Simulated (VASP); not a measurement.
# SnSe2 in VASP: single point with HSE06

Aim: the single point of SnSe2 with HSE06.

Program: VASP 6.6.1. These are calculated values, not measurements. Logs are shortened: lines on timing, memory, paths and dates and some standing lists are left out, and cuts for length are marked.

## Step 1: The cell of the first run

The cell holds a slab with vacuum, 3 atoms: a = 3.774 Å, b = 3.774 Å, c = 29.500 Å, α = 90.00°, β = 90.00°, γ = 120.00°.

## Step 2: Single point, HSE06

The input, POSCAR:

```
SnSe2
1.0
    3.7736463881      0.0000000000      0.0000000000
   -1.8868231941      3.2680736370      0.0000000000
    0.0000000000      0.0000000000     29.5000000000
Sn Se
1 2
Direct
    0.0000000000      0.0000000000      0.5000000000
    0.3333333333      0.6666666667      0.5534116673
    0.6666666667      0.3333333333      0.4465883327
```

The input, INCAR.step1:

```
PREC     = Accurate       # precision mode
ENCUT    = 520            # plane-wave cutoff, eV
EDIFF    = 1E-5           # SCF threshold, eV
ISMEAR   = 0              # smearing method
SIGMA    = 0.01           # smearing width, eV
LREAL    = F              # projectors in reciprocal space
LASPH    = T              # aspherical terms in the spheres
NELM     = 80             # most SCF steps
ALGO     = Normal         # electronic algorithm
ISIF     = 2              # what is computed and relaxed
LWAVE    = T              # write WAVECAR
LDIPOL   = T            
IDIPOL   = 3            
DIPOL    = 0.5 0.5 0.500
GGA      = PE             # functional
NBANDS   = 20             # bands
LUSENCCL = F
```

The input, INCAR.step2:

```
PREC     = Accurate       # precision mode
ENCUT    = 520            # plane-wave cutoff, eV
EDIFF    = 1E-6           # SCF threshold, eV
ISMEAR   = 0              # smearing method
SIGMA    = 0.01           # smearing width, eV
LREAL    = F              # projectors in reciprocal space
LASPH    = T              # aspherical terms in the spheres
NELM     = 80             # most SCF steps
ALGO     = Normal         # electronic algorithm
ISIF     = 2              # what is computed and relaxed
LWAVE    = F              # write WAVECAR
LCHARG   = T              # write CHGCAR
LDIPOL   = T            
IDIPOL   = 3            
DIPOL    = 0.5 0.5 0.500
GGA      = PE             # functional
LHFCALC  = T              # exact exchange
HFSCREEN = 0.2079         # screening, 1/A
PRECFOCK = Normal       
LELF     = T              # ELF
LVHAR    = T            
LVACPOTAV= T            
ISTART   = 1            
NBANDS   = 20             # bands
LUSENCCL = F
```

The input, KPOINTS:

```
regular mesh
0
Gamma
  6 6 1
```

Potentials or basis: VASP PAW PBE potentials, release 64 (Sn_d, Se).

Launch:

```
$ cat potpaw_PBE.64/Sn_d/POTCAR potpaw_PBE.64/Se/POTCAR > POTCAR
$ cp INCAR.step1 INCAR
$ mpirun -np 1 vasp_std > vasp.out
$ cp INCAR.step2 INCAR
$ mpirun -np 1 vasp_std > vasp.out
```

OUTCAR:

```text
PREC = Accurate
   ENCUT = 520
   EDIFF = 1E-6
   ISMEAR = 0
   LREAL = F
   LASPH = T
   NELM = 80
   ISIF = 2
   GGA = PE
   LHFCALC = T
   HFSCREEN = 0.2079
   PRECFOCK = Normal
   ISTART = 1

 ion  position               nearest neighbor table
   1  0.000  0.000  0.500-   2 2.69   3 2.69   3 2.69   2 2.69   3 2.69   2 2.69
   2  0.333  0.667  0.553-   1 2.69   1 2.69   1 2.69
   3  0.667  0.333  0.447-   1 2.69   1 2.69   1 2.69

  LATTYP: Found a hexagonal cell.
 ALAT       =     3.7736463881
 C/A-ratio  =     7.8173726327

  Lattice vectors:

 A1 = (   3.7736463881,   0.0000000000,   0.0000000000)
 A2 = (  -1.8868231941,   3.2680736370,   0.0000000000)
 A3 = (   0.0000000000,   0.0000000000,  29.5000000000)

Analysis of symmetry for initial positions (statically):
=====================================================================
 Subroutine PRICEL returns:
 Original cell was already a primitive cell.

 Routine SETGRP: Setting up the symmetry group for a
 hexagonal supercell.

 Subroutine GETGRP returns: Found 12 space group operations
 (whereof 12 operations were pure point group operations)
 out of a pool of 24 trial point group operations.

The static configuration has the point symmetry D_3d.

Analysis of symmetry for dynamics (positions and initial velocities):
=====================================================================
 Subroutine PRICEL returns:
 Original cell was already a primitive cell.

 Routine SETGRP: Setting up the symmetry group for a
 hexagonal supercell.

 Subroutine GETGRP returns: Found 12 space group operations
 (whereof 12 operations were pure point group operations)
 out of a pool of 24 trial point group operations.

The dynamic configuration has the point symmetry D_3d.

 Subroutine INISYM returns: Found 12 space group operations
 (whereof 12 operations are pure point group operations),
 and found     1 'primitive' translations

----------------------------------------------------------------------------------------

                                     Primitive cell

  volume of cell :     363.8104

  direct lattice vectors                    reciprocal lattice vectors
     3.773646388  0.000000000  0.000000000     0.264995682  0.152995329 -0.000000000
    -1.886823194  3.268073637  0.000000000     0.000000000  0.305990657  0.000000000
[... 81 lines left out ...]
   NUPDOWN=      -1.0000    fix difference up-down
   EMIN   =  10.00;   EMAX   =-10.00  energy-range for DOS
   EFERMI =   0.00;   METHOD = LEGACY
   ISMEAR =     0;   SIGMA  =   0.01  broadening in eV -4-tet -1-fermi 0-gaus
   EFERMI_NEDOS =   21; number of points for ismear=-14 and -15
   IALGO  =     38    algorithm
   IMIX   =      1    mixing-type and parameters
     AMIX     =   0.40;   BMIX     =  1.00
     AMIX_MAG =   1.60;   BMIX_MAG =  1.00
  volume/ion in A,a.u.               =     121.27       818.37
  Fermi-wavevector in a.u.,A,eV,Ry     =   0.679372  1.283827  6.279717  0.461546
  Thomas-Fermi vector in A             =   1.757550
   LORBIT       =      0    0 simple, 1 ext, 2 COOP (PROOUT), +10 PAW based schemes
   GGA     = PE    functional components
   LHFCALC =     T    Hartree Fock is set to
   PRECFOCK=normal    Normal, Fast or Accurate (Low or Medium for compatibility)
   ENCUT4O =  -1.0   cutoff for four orbital integrals eV
   NKREDX  =     1    reduce k-point grid by
   NKREDY  =     1    reduce k-point grid by
   NKREDZ  =     1    reduce k-point grid by
   AEXX    =    0.2500 exact exchange contribution
   HFSCREEN=    0.2079 screening length (either q_TF or 0.3 A-1)
   HFSCREENC=   0.2079 screening length for correlation (either q_TF or 0.3 A-1)
   ENCUTFOCK=  -1.0 apply spherical cutoff to Coloumb kernel
   IVDW    =     0    specifies the selected vdW correction
   LEPSILON=     F    determine dielectric tensor
   LRPA    =     F    only Hartree local field effects (RPA)
 non-spin polarized calculation
 Gauss-broadening in eV      SIGMA  =   0.01
  energy-cutoff  :      520.00
  volume of cell :      363.81
 maximum number of plane-waves:      9825
 NGX is ok and might be reduce to    28
  NGX = 24; NGY = 24; NGZ =180

 number of electron      25.9999990 magnetization

 dipolmoment           0.000000      0.000000      0.000000 electrons x Angstroem

 Free energy of the ion-electron system (eV)
  ---------------------------------------------------
  ext. energy  EPLUGINS =         0.00000000
  ---------------------------------------------------
  free energy    TOTEN  =       -14.54941056 eV

  energy without entropy =      -14.54941056  energy(sigma->0) =      -14.54941056

 E-fermi :  -4.2997     XC(G=0):  -1.9320

 val. band max:       -4.3504371584   @ k =   0.1667   0.0000   0.0000
 cond. band min:      -2.8445915449   @ k =   0.5000   0.0000   0.0000
 fundamental gap:      1.5058456134
 Fermi energy:        -4.2997142346

 k-point     1 :       0.0000    0.0000    0.0000
  band No.  band energies     occupation
      1     -27.6059      2.00000
      2     -27.6059      2.00000
      3     -27.5429      2.00000
      4     -27.5341      2.00000
      5     -27.5341      2.00000
      6     -19.4623      2.00000
[... 150 lines left out ...]
     19       5.3775      0.00000
     20       5.3782      0.00000

------------------------ aborting loop because EDIFF is reached ----------------------------------------

 vacuum level on the upper side and lower side of the slab       (xc-potential included)        -0.035        -0.035

  FORCE on cell =-STRESS in cart. coord.  units (eV):
  Direction    XX          YY          ZZ          XY          YZ          ZX
  --------------------------------------------------------------------------------------
  -------------------------------------------------------------------------------------
  Total        0.9277558      0.9277558      0.0249431     -0.0000000     -0.0000000     -0.0000000
  in kB        4.0857256      4.0857256      0.1098465     -0.0000000     -0.0000000     -0.0000000
  external PRESSURE =       2.7604326 kB  Pullay stress =       0.0000000 kB

 VOLUME and BASIS-vectors are now :
 -----------------------------------------------------------------------------
  energy-cutoff  :      520.00
  volume of cell :      363.81
      direct lattice vectors                 reciprocal lattice vectors
     3.773646388  0.000000000  0.000000000     0.264995682  0.152995329 -0.000000000
    -1.886823194  3.268073637  0.000000000     0.000000000  0.305990657  0.000000000
     0.000000000  0.000000000 29.500000000     0.000000000 -0.000000000  0.033898305

 POSITION                                       TOTAL-FORCE (eV/Angst)
 -----------------------------------------------------------------------------------
      0.00000      0.00000     14.75000         0.000000      0.000000      0.000000
     -0.00000      2.17872     16.32564         0.000000     -0.000000      0.018710
      1.88682      1.08936     13.17436        -0.000000      0.000000     -0.018710
 -----------------------------------------------------------------------------------
    total drift:                               -0.000000      0.000000      0.000000

  FREE ENERGIE OF THE ION-ELECTRON SYSTEM (eV)
  ---------------------------------------------------
  free  energy   TOTEN  =       -14.5494105593 eV

  energy  without entropy=      -14.5494105593  energy(sigma->0) =      -14.54941056

 vacuum level on the upper side and lower side of the slab         2.130         2.130
```

OUTCAR.step1:

```text
PREC = Accurate
   ENCUT = 520
   EDIFF = 1E-5
   ISMEAR = 0
   LREAL = F
   LASPH = T
   NELM = 80
   ISIF = 2
[... 370 lines left out ...]
     -0.00000      2.17872     16.32564        -0.000000     -0.000000      0.515812
      1.88682      1.08936     13.17436         0.000000      0.000000     -0.515812
 -----------------------------------------------------------------------------------
    total drift:                               -0.000000     -0.000000      0.000000

  FREE ENERGIE OF THE ION-ELECTRON SYSTEM (eV)
  ---------------------------------------------------
  free  energy   TOTEN  =       -11.7851193870 eV

  energy  without entropy=      -11.7851193870  energy(sigma->0) =      -11.78511939

 vacuum level on the upper side and lower side of the slab         2.121         2.121
```

OSZICAR.step1:

```text
N       E                     dE             d eps       ncg     rms          rms(c)
DAV:   1     0.180514802742E+03    0.18051E+03   -0.10416E+04   328   0.988E+02
DAV:   2     0.105105718467E+02   -0.17000E+03   -0.16452E+03   360   0.219E+02
DAV:   3    -0.113564177658E+02   -0.21867E+02   -0.21777E+02   356   0.902E+01
DAV:   4    -0.120563409018E+02   -0.69992E+00   -0.69873E+00   392   0.187E+01
DAV:   5    -0.120701632401E+02   -0.13822E-01   -0.13822E-01   400   0.274E+00    0.512E+00
DAV:   6    -0.118100711885E+02    0.26009E+00   -0.53335E-01   432   0.758E+00    0.332E+00
DAV:   7    -0.117900034886E+02    0.20068E-01   -0.26044E-01   348   0.333E+00    0.514E-01
DAV:   8    -0.117846453054E+02    0.53582E-02   -0.30448E-02   372   0.179E+00    0.300E-01
DAV:   9    -0.117848928224E+02   -0.24752E-03   -0.28460E-03   324   0.323E-01    0.603E-02
DAV:  10    -0.117848750479E+02    0.17774E-04   -0.19165E-04   416   0.135E-01    0.318E-02
DAV:  11    -0.117848884307E+02   -0.13383E-04   -0.10511E-04   340   0.522E-02    0.109E-02
DAV:  12    -0.117849121832E+02   -0.23752E-04   -0.61379E-06   280   0.127E-02    0.925E-03
DAV:  13    -0.117850126441E+02   -0.10046E-03   -0.29875E-05   268   0.175E-02    0.473E-03
DAV:  14    -0.117850669036E+02   -0.54260E-04   -0.66605E-06   296   0.852E-03    0.408E-03
DAV:  15    -0.117850938066E+02   -0.26903E-04   -0.17346E-06   288   0.658E-03    0.184E-03
DAV:  16    -0.117851119874E+02   -0.18181E-04   -0.25241E-07   280   0.296E-03    0.733E-04
DAV:  17    -0.117851193870E+02   -0.73996E-05   -0.19487E-07   292   0.181E-03
   1 F= -.11785119E+02 E0= -.11785119E+02  d E =-.522541E-26
```

It took 5.6 min on 1 × NVIDIA H100 80GB with 1 thread of AMD EPYC 7R13 (Zen 3), shared host; peak memory 1.4 GiB.

Results:

| Quantity | Value |
| --- | --- |
| Free energy | -14.5494 eV |
| Largest force | 0.019 eV/Å |
| Band gap on the k mesh | 1.51 eV (least direct gap 1.90 eV) |
| Ionisation potential of the upper face | 6.48 eV |

Forces in eV/Å, atoms in the order of the input:
```
Sn   0.000  0.000  0.000
Se   0.000  0.000  0.019
Se   0.000  0.000 -0.019
```

Caveat: the PAW data sets were made with another functional, which shifts forces and pressure a little; spin-orbit coupling is left out, which moves the levels of the heavy elements.
